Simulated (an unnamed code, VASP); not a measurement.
# Cross-check of MoS2 (MoS2 on Mo(110)) between VASP and the unnamed code

Aim: how closely do two programs agree when they are given the same cell, functional and k mesh? The cell is taken from a series of runs on this material, whose earlier steps may have relaxed, scaled, displaced or heated it; both programs get it as it stands.

Main program and level: unnamed code; plane waves, with VASP 6.6.1 beside it; PBE with D3(BJ).

**1. The structure**

The cell holds 15 atoms: 5 Mo and 10 S. Cell: a = 5.508 Å, b = 8.413 Å, c = 27.183 Å, α = 90.0°, β = 90.0°, γ = 70.9°. 1 layer(s) of MoS2 at its own lattice constant on a slab of Mo(110) strained in the plane by up to 2.7 % to a common cell of 44 A^2; gaps of 2.35 A as starting values, lowest layers held; (so at first; earlier steps may have moved the atoms), displaced by a Gaussian of 0.01 A. Lattice constants are starting values near those of PBE. Vacuum lies along c.

Structure file:

```cif
data_structure
_symmetry_space_group_name_H-M 'P 1'
_symmetry_Int_Tables_number 1
_cell_length_a 5.5079
_cell_length_b 8.4135
_cell_length_c 27.1834
_cell_angle_alpha 90.000
_cell_angle_beta 90.000
_cell_angle_gamma 70.893
_cell_volume 1190.30
loop_
_atom_site_label
_atom_site_type_symbol
_atom_site_fract_x
_atom_site_fract_y
_atom_site_fract_z
_atom_site_occupancy
Mo1 Mo 0.70170 0.42287 0.65410 1
Mo2 Mo 0.29777 0.22648 0.65622 1
Mo3 Mo 0.90257 0.02425 0.65702 1
Mo4 Mo 0.49927 0.82482 0.65195 1
Mo5 Mo 0.10297 0.62465 0.65381 1
S6 S 0.43544 0.62584 0.70940 1
S7 S 0.44369 0.61599 0.58833 1
S8 S 0.03052 0.42828 0.71155 1
S9 S 0.03969 0.42310 0.59365 1
S10 S 0.63274 0.22789 0.71307 1
S11 S 0.63247 0.21783 0.59921 1
S12 S 0.24271 0.02067 0.71192 1
S13 S 0.21894 0.03508 0.59499 1
S14 S 0.82974 0.81935 0.71120 1
S15 S 0.84188 0.82921 0.59828 1
```

**2. The unnamed code: single point, PBE with D3(BJ), pair 1**

The unnamed code runs on its default PAW (the set named soft_2) files.

A single point takes one fixed geometry, so differences don't come from the geometry; what else differs is listed under the comparison.

The input, input.yaml:

```yaml
crystal:
  lattice:
    - [5.50792, 0.0, 0.0]
    - [2.75396, 7.95, 0.0]
    - [0.0, 0.0, 27.18337]
  atoms:
    - { symbol: Mo, position: [0.7017, 0.42287, 0.6541] }
    - { symbol: S, position: [0.43544, 0.62584, 0.7094] }
    - { symbol: S, position: [0.44369, 0.61599, 0.58833] }
    - { symbol: Mo, position: [0.29777, 0.22648, 0.65622] }
    - { symbol: S, position: [0.03052, 0.42828, 0.71155] }
    - { symbol: S, position: [0.03969, 0.4231, 0.59365] }
    - { symbol: Mo, position: [0.90257, 0.02425, 0.65702] }
    - { symbol: S, position: [0.63274, 0.22789, 0.71307] }
    - { symbol: S, position: [0.63247, 0.21783, 0.59921] }
    - { symbol: Mo, position: [0.49927, 0.82482, 0.65195] }
    - { symbol: S, position: [0.24271, 0.02067, 0.71192] }
    - { symbol: S, position: [0.21894, 0.03508, 0.59499] }
    - { symbol: Mo, position: [0.10297, 0.62465, 0.65381] }
    - { symbol: S, position: [0.82974, 0.81935, 0.7112] }
    - { symbol: S, position: [0.84188, 0.82921, 0.59828] }
kpoints:
  mp_grid: { grid: [4, 3, 1] }
hamiltonian:
  xc: pbe
  dispersion: d3bj
scf:
  occupations: { method: fermi_dirac, width: 0.1 }
output:
  forces: true
  eigenvalues: true
  write_density: true
  write_potential: true
  volumetric_format: npy
```

Launch:

```console
> dft run input.yaml --threads 6 --pin off --max-ram 76800MiB --backend cuda --events-out ev --progress --plain --runs-dir out
```

Numbers of over 12 decimals in the logs are rounded to 6 here.

Log:

```text
Engine: dft, x86_64-unknown-linux-gnu
Pseudopotentials: kind: paw
Pseudopotential: Mo, paw, valence charge 14, recommended cutoff 420 eV (normal), Mo.paw
Pseudopotential: S, paw, valence charge 6, recommended cutoff 420 eV (normal), S.paw
Functional definition: PBE
  parameter kappa = 0.804
  parameter beta = 0.066725
  exchange = pbe_x(kappa = kappa, mu = beta*pi^2/3)
  correlation = pbe_c(beta = beta)
concurrent solve slots: 4 of 6 are kept, ahead of what memory takes: no pass of the eigensolver takes more rounds on 4
device memory: the entry about to start is reckoned to put 9.8 GiB on a device that reports 78.6 GiB free
GPU FFT provider: cuFFT
GPU libraries: cuBLAS 13.8.2, cuFFT 12.4.0, cuSOLVER 12.3.4
Crystal: 15 atoms, lattice volume = 1190.304 Å³
Basis set: ecut = 420 eV, 23257 PW (Γ), exchange–correlation on 80×120×384 points (8 copies of the dense FFT grid, shifted against one another)
Bands: 80, of which v1, the nominal top of the filled ones, is band 65 counted from 1 (64 counted from 0)
Symmetry: 1 space group operations
Space group: P1 (ITA 1), of the structure as read, at distance tolerance 1.1e-4 Å
k-points: 7 of 12 (time reversal used)
Non-local potential: Mo, projectors of the file, l = 0: 3, l = 1: 2, l = 2: 2, l = 3: 1
Non-local potential: S, projectors of the file, l = 0: 2, l = 1: 2, l = 2: 2
PAW form: soft (Blöchl's): semilocal exchange-correlation on the pseudo side does not see the compensation charge
PAW one-centre angular grid: Mo, 590 points (default); XC on 64 Gauss nodes
PAW one-centre angular grid: S, 110 points (default); XC on 64 Gauss nodes
Initial density: superposition of atomic densities (neutral atoms: chi_scale 0, normalization atom), corrected by the library's trained network
Initial wavefunctions: pseudopotential atomic-orbital guess
GPU buffer pool allocated for 460800 grid points (all kernels)
GPU transforms: local potential and band sums: pruned to the plane-wave sphere, on 40×60×192
Functional: x = pbe(κ = 0.804, μ = 0.219515), c = pbe(β = 0.066725)
SCF iter   1: F=—  HF=-33818.252215 eV  |F-HF|=—  |Δ(HF+E_count)|=         —  Δρ=2.62e-3  dr2=2.62e-2  ethr=1.77e-3  ⟨swp⟩=7.4  Hψ=2569  notcnv=0
preconditioner: auto → Resta (q_TF=auto, 1.886 Å⁻¹)  ε∞=2.8  [insulator: Δε(μ)=1.702 eV  Ē_g=7.561 eV  σ=0.100 eV  W_gap=1.00  n_scr=144 (ndim 8)  ℏωp=10.2 eV  f_vac=0.742  D(μ)=0.00/eV (n_scr^D=0)  ε∞_Penn≈2.8  vacuum switching on, ρ_ref=4.1e-3 e/Å³]
SCF iter   2: F=—  HF=-33818.280447 eV  |F-HF|=—  |Δ(HF+E_count)|=   2.82e-2  Δρ=1.48e-3  dr2=1.27e-2  ethr=2.01e-5  ⟨swp⟩=2.0  Hψ=1076  notcnv=0
SCF iter   3: F=—  HF=-33818.294469 eV  |F-HF|=—  |Δ(HF+E_count)|=   1.40e-2  Δρ=1.08e-3  dr2=2.79e-2  ethr=9.78e-6  ⟨swp⟩=2.0  Hψ=805  notcnv=0
SCF iter   4: F=—  HF=-33818.294780 eV  |F-HF|=—  |Δ(HF+E_count)|=   3.11e-4  Δρ=3.22e-4  dr2=3.20e-3  ethr=9.78e-6  ⟨swp⟩=2.0  Hψ=773  notcnv=0
SCF iter   5: F=—  HF=-33818.294540 eV  |F-HF|=—  |Δ(HF+E_count)|=   2.40e-4  Δρ=7.99e-5  dr2=1.02e-4  ethr=2.46e-6  ⟨swp⟩=2.1  Hψ=716  notcnv=0
SCF iter   6: F=—  HF=-33818.294323 eV  |F-HF|=—  |Δ(HF+E_count)|=   2.17e-4  Δρ=3.56e-5  dr2=2.87e-5  ethr=7.88e-8  ⟨swp⟩=2.9  Hψ=889  notcnv=0
SCF iter   7: F=—  HF=-33818.294574 eV  |F-HF|=—  |Δ(HF+E_count)|=   2.51e-4  Δρ=2.80e-5  dr2=3.13e-5  ethr=2.21e-8  ⟨swp⟩=2.0  Hψ=781  notcnv=0
SCF iter   8: F=—  HF=-33818.294573 eV  |F-HF|=—  |Δ(HF+E_count)|=   5.68e-7  Δρ=1.18e-5  dr2=4.67e-6  ethr=2.21e-8  ⟨swp⟩=2.3  Hψ=736  notcnv=0
SCF iter   9: F=—  HF=-33818.294573 eV  |F-HF|=—  |Δ(HF+E_count)|=   1.61e-7  Δρ=7.23e-6  dr2=1.71e-6  ethr=3.59e-9  ⟨swp⟩=2.0  Hψ=734  notcnv=0
SCF iter  10: F=—  HF=-33818.294573 eV  |F-HF|=—  |Δ(HF+E_count)|=   9.22e-8  Δρ=3.26e-6  dr2=2.88e-7  ethr=1.32e-9  ⟨swp⟩=1.7  Hψ=656  notcnv=0
SCF iter  11: F=—  HF=-33818.294573 eV  |F-HF|=—  |Δ(HF+E_count)|=   3.84e-8  Δρ=2.34e-6  dr2=1.86e-7  ethr=7.69e-11  ⟨swp⟩=14.3  Hψ=5585  notcnv=0
SCF iter  12: F=-33818.294573 eV  HF=-33818.294573 eV  |F-HF|=8.29e-8  |Δ(HF+E_count)|=   6.30e-8  Δρ=7.92e-7  dr2=9.41e-9  ethr=7.69e-11  ⟨swp⟩=8.3  Hψ=3841  notcnv=0
SCF 1 converged in 12 iterations: F = -33818.294573 eV  dr2 = 9.41e-9
  greatest PAW one-centre occupation: 0.998 electrons in one spin orbital (limit 2), on the Mo atom at site 6 (counted from 0), in its partial waves of l = 0
SCF converged after 12 iterations
Free energy (F): -33818.294573 eV
Harris-Foulkes:  -33818.294573 eV  (|F-HF|=8.29e-8)
Internal energy: -33818.294232 eV  (E = F + TS)
E sigma→0 (E₀):  -33818.294403 eV
Entropy (-TS):   -0.000341 eV (-0.023 meV/atom)
Fermi energy:    -1.444917 eV
--- Per-component energies (eV) ---
  E_band       = -2402.375871
  E_kinetic    = 3270.622415
  E_local      = -120220.820749  (includes V_loc(G=0)·N_el)
  E_nonlocal   = 995.296918
  E_hartree    = 58169.168796
  E_xc         = -1888.662102
  E_vxc        = -2019.698186  (∫ρ·V_xc dr)
  E_paw        = -22007.132591  (= ΣΔE_a)
  E_vpaw       = -766.095345  (= ΣTr[D̂ρ^β])
  E_aug_tail   = 0.000215  (compensation charges beyond the density's cutoff)
  E_ewald      = 47867.920543
  E_disp       = -4.687678  (pairwise vdW)
  E_smearing   = -0.000341  (= −TS)
  E_closure    = 0.000000  (closes the sum)
  Σ components = -33818.294573   (vs F -33818.294573, Δ=0.00e0)
--- Forces (eV/Å), atoms counted from 1 ---
  atom   1  Mo     0.18008634     0.38519231    -1.27867954
  atom   2  S      0.00106735     0.02948775     0.11230656
  atom   3  S     -0.12831493     0.41049750     2.32455135
  atom   4  Mo    -0.08880495    -0.14162835    -1.16609871
  atom   5  S     -0.01255641     0.04473271     0.10631201
  atom   6  S     -0.18698088     0.03493155     1.41299585
  atom   7  Mo    -0.04667467     0.11830503    -0.81522106
  atom   8  S      0.01600867    -0.05516332     0.14177318
  atom   9  S      0.15018520     0.23164778    -0.00260199
  atom  10  Mo    -0.17391717    -0.13892631    -0.61940975
  atom  11  S     -0.05391207    -0.02802598     0.13981359
  atom  12  S      0.33958379    -0.47028747     1.06137721
  atom  13  Mo     0.22199852    -0.41561984    -1.28500250
  atom  14  S      0.07392835     0.10433813     0.13544388
  atom  15  S     -0.29169780    -0.10948158    -0.26755271
  max |Σ_I F_I| component: 7.35e-6 eV/Å
--- Band table (eV; the first three rows and the last of 7) ---
  k-point 0: bands = [... 61 lower, -2.9201, -2.5253, -2.5043, -2.3366, -0.4263, -0.3312, -0.2577, -0.2483, ... 11 higher]
  k-point 1: bands = [... 61 lower, -2.7572, -2.6326, -2.4305, -2.2835, -0.5862, -0.3773, -0.2347, -0.0414, ... 11 higher]
  k-point 2: bands = [... 61 lower, -2.9145, -2.8577, -2.7607, -2.4702, -0.3068, -0.2063, -0.1262, -0.0870, ... 11 higher]
  k-point 6: bands = [... 61 lower, -3.0321, -2.9814, -2.9290, -2.8558, -0.5099, -0.3772, -0.2670, -0.1084, ... 11 higher]
```

Wall time 2.7 s (1 × NVIDIA H100 80GB HBM3 with 6 threads of AMD EPYC 7R13 (Zen 3), shared host); peak memory 1.2 GiB.

[end of part 1 of 3]

[Lines on the potential files, build, host, timing and source positions are cut from VASP's logs without a mark.]

[Logs are printed without paths, hosts, clocks, repeated set-up lines and the standing remarks that a program may print on its own settings, such as how far it seeks lower states.]

[Hosts, paths, dates, database ids (printed as entryN), source tags and the programs' standing remarks are cut or masked in the printed files.]

[VASP runs that did not converge can be left out without a line of their own.]
